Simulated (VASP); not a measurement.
Output of a VASP run:

**OSZICAR**
```
       N       E                     dE             d eps       ncg     rms          rms(c)
DAV:   1     0.829722103296E+02    0.82972E+02   -0.86861E+03  1044   0.100E+03
DAV:   2    -0.306869139223E+01   -0.86041E+02   -0.83649E+02  1214   0.222E+02
DAV:   3    -0.622432591081E+01   -0.31556E+01   -0.31507E+01  1106   0.387E+01
DAV:   4    -0.624062964206E+01   -0.16304E-01   -0.16303E-01  1166   0.343E+00
DAV:   5    -0.624078429565E+01   -0.15465E-03   -0.15465E-03  1130   0.315E-01    0.320E+00
RMM:   6    -0.605122494449E+01    0.18956E+00   -0.23541E-01   980   0.240E+00    0.189E+00
RMM:   7    -0.603276074558E+01    0.18464E-01   -0.92211E-02   980   0.135E+00    0.910E-01
RMM:   8    -0.603240542269E+01    0.35532E-03   -0.16947E-02   980   0.923E-01    0.226E-01
RMM:   9    -0.603104883849E+01    0.13566E-02   -0.27846E-03   980   0.319E-01    0.750E-02
RMM:  10    -0.603109612015E+01   -0.47282E-04   -0.24677E-04   937   0.952E-02    0.201E-02
RMM:  11    -0.603110108970E+01   -0.49695E-05   -0.98558E-05   780   0.525E-02
   1 F= -.60311011E+01 E0= -.60311011E+01  d E =-.603110E+01
```

### OUTCAR
```
------------------------ aborting loop because EDIFF is reached ----------------------------------------
  FORCE on cell =-STRESS in cart. coord.  units (eV):
  Direction    XX          YY          ZZ          XY          YZ          ZX
  --------------------------------------------------------------------------------------
  Total       -0.0315765     -0.0315765     -0.0315765     -0.0000000     -0.0000000     -0.0000000
  in kB       -0.8424021     -0.8424021     -0.8424021     -0.0000000     -0.0000000     -0.0000000
  external PRESSURE =      -0.8424021 kB  Pullay stress =       0.0000000 kB
  volume of cell :       60.06
      direct lattice vectors                 reciprocal lattice vectors
     3.916079486  0.000000000  0.000000000     0.255357432  0.000000000  0.000000000
     0.000000000  3.916079486  0.000000000     0.000000000  0.255357432  0.000000000
     0.000000000  0.000000000  3.916079486     0.000000000  0.000000000  0.255357432
  FREE ENERGIE OF THE ION-ELECTRON SYSTEM (eV)
  ---------------------------------------------------
  free  energy   TOTEN  =        -6.0311010897 eV

  energy  without entropy=       -6.0311010897  energy(sigma->0) =       -6.03110109

 reached required accuracy - stopping structural energy minimisation
```
(Selected blocks of OUTCAR.)

### POSCAR
```
TlBr
1
    3.9160794863     0.0000000000     0.0000000000
    0.0000000000     3.9160794863     0.0000000000
    0.0000000000     0.0000000000     3.9160794863
Tl Br
1 1
Direct
  0.0000000000   0.0000000000   0.0000000000
  0.5000000000   0.5000000000   0.5000000000
```

Write an INCAR and KPOINTS that could have produced this output.

Several could match; the one computed here: the input of the run itself, PBEsol GGA, plane waves, VASP's PBE PAW potentials (set 64).

File KPOINTS:
```
Regular mesh
0
Gamma
  8 8 8
```

INCAR:
```
SYSTEM  =  TlBr
IBRION  =  2   ! conjugate gradients
EDIFF  =  1E-5   ! SCF stop (eV)
GGA  =  PS
LASPH  =  .TRUE.   ! aspherical one-centre terms
ENCUT  =  400   ! plane-wave cut-off (eV)
LWAVE  =  .FALSE.
NSW  =  20   ! most ionic steps
ALGO  =  Fast
LMAXMIX  =  4   ! l cut-off of mixed one-centre charges
NELM  =  100
LCHARG  =  .FALSE.
LREAL  =  .FALSE.   ! projection in real space or not
NELMIN  =  4
PREC  =  Normal
EDIFFG  =  -0.03
ISIF  =  2   ! forces and stress, cell fixed
SIGMA  =  0.05
ISMEAR  =  0
```

POTCAR, in this order: Tl_d Br (PBE.64 set). Program: vasp_std.

The compound is TlBr in the CsCl type structure. It was relaxed first, which changed the volume by -5 %.
